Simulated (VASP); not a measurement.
A 63-atom supercell of NaCl (rock salt) holds Cl vacancy in charge state -1. It is relaxed twice, with the total moment held at 0 and at 2 μB. Calculation: PBE GGA, VASP's PBE PAW potentials (set 64) (plane waves; VASP). Numerical set-up: PREC = Normal, LREAL = Auto, ISYM = 0, NELECT = 442.0, EDIFF = 1E-5, 400 eV cut-off, 1×1×1 Γ-centred mesh, Gaussian smearing of 0.050 eV, potentials Na_pv Cl.

The cell is charged, with a uniform compensating background. The supercell is sampled at Γ alone, which is coarse: total energies, pressure and levels can be off, energies of defects by several tenths of an eV.

**Question.** Which spin state lies lower, and by how much?

**Answer.** The state with 0 μB lies lower, by 0.87 eV.

The cell is a supercell with a defect, built from NaCl (rock salt).
